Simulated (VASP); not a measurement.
Relaxed, unreconstructed slabs of AuAl₂ (fluorite). These are PBE GGA, VASP's PBE PAW potentials (set 64) (plane waves; VASP) values and carry that method's errors.

Slab and bulk use different k-meshes, so the surface energy is good to a few per cent at best.

Task: Order the faces (110) [24 atoms], (111) [15 atoms] by surface energy, lowest first.

Result: (111) [15 atoms] (1.04 J/m²), (110) [24 atoms] (1.11 J/m²)

Task: And what are their work functions?

Result: (110) [24 atoms] 4.50 eV, (111) [15 atoms] 4.38 eV.

Runs of the series that failed, ran out of time, didn't relax or are held back are left out, and each face is given by its thickest slab.

The cell is a thin slab with vacuum, built from AuAl2 (fluorite).
